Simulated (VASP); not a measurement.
Method: PBEsol GGA, VASP's PBE PAW potentials (set 64) (plane waves; VASP 6.6.1).

The input files of a VASP run:

### POSCAR
```
InTe
1
    0.0000000000     3.0813246343     3.0813246343
    3.0813246343     0.0000000000     3.0813246343
    3.0813246343     3.0813246343     0.0000000000
In Te
1 1
Direct
  0.0000000000   0.0000000000   0.0000000000
  0.5000000000   0.5000000000   0.5000000000
```

### KPOINTS
```
K-points
0
G
  9 9 9
0 0 0
```

**INCAR**
```
NFREE = 2
IBRION = 6   # finite differences
EDIFF = 1E-7   # SCF stop (eV)
NSW = 1   # most ionic steps
LASPH = T   # aspherical one-centre terms
PREC = Accurate
ALGO = Normal   # blocked Davidson
LMAXMIX = 4   # l cut-off of mixed one-centre charges
ISMEAR = 1   # Methfessel-Paxton
POTIM = 0.015   # step
NELM = 100
GGA = PS
SYSTEM = InTe
LCHARG = F
LREAL = F   # projection in real space or not
ENCUT = 530   # plane-wave cut-off (eV)
SIGMA = 0.1   # width (eV)
LWAVE = F
ISIF = 3   # ions, shape and volume
```

POTCAR, in this order: In_d Te (PBE.64 set). Program: vasp_std.

What VASP printed:

File OUTCAR:
```


   1 f  =    2.581621 THz    16.220804 2PiTHz   86.113614 cm-1    10.676723 meV

   2 f  =    2.581621 THz    16.220804 2PiTHz   86.113614 cm-1    10.676723 meV

   3 f  =    2.581621 THz    16.220804 2PiTHz   86.113614 cm-1    10.676723 meV

   4 f/i=    0.001356 THz     0.008517 2PiTHz    0.045216 cm-1     0.005606 meV

   5 f/i=    0.001356 THz     0.008517 2PiTHz    0.045216 cm-1     0.005606 meV

   6 f/i=    0.001356 THz     0.008517 2PiTHz    0.045216 cm-1     0.005606 meV

 ELASTIC MODULI CONTR FROM IONIC RELAXATION (kBar)
 Direction    XX          YY          ZZ          XY          YZ          ZX
 --------------------------------------------------------------------------------
 XX           0.0000      0.0000      0.0000      0.0000      0.0000      0.0000
 YY           0.0000      0.0000      0.0000      0.0000      0.0000      0.0000
 ZZ           0.0000      0.0000      0.0000      0.0000      0.0000      0.0000
 XY           0.0000      0.0000      0.0000      0.0000      0.0000      0.0000
 YZ           0.0000      0.0000      0.0000      0.0000      0.0000      0.0000
 ZX           0.0000      0.0000      0.0000      0.0000      0.0000      0.0000
 --------------------------------------------------------------------------------

 TOTAL ELASTIC MODULI (kBar)
 Direction    XX          YY          ZZ          XY          YZ          ZX
 --------------------------------------------------------------------------------
 XX         655.4545    420.3535    420.3535      0.0000      0.0000     -0.0000
 YY         420.3535    655.4545    420.3535      0.0000     -0.0000      0.0000
 ZZ         420.3535    420.3535    655.4545      0.0000      0.0000      0.0000
 XY           0.0000      0.0000      0.0000     33.2199      0.0000      0.0000
 YZ           0.0000     -0.0000      0.0000      0.0000     33.2199      0.0000
 ZX          -0.0000      0.0000      0.0000      0.0000      0.0000     33.2199
 --------------------------------------------------------------------------------
```
(Selected blocks of OUTCAR.)

Finite-difference elastic constants of metals are sensitive to mesh and smearing; shear constants can be off by tens of GPa.

The structure comes from a computed database's InTe entry (Fm-3m); how it stands against other phases isn't given here. It was relaxed first. The electron count is odd and the run is not spin-polarised, which forces a metal.
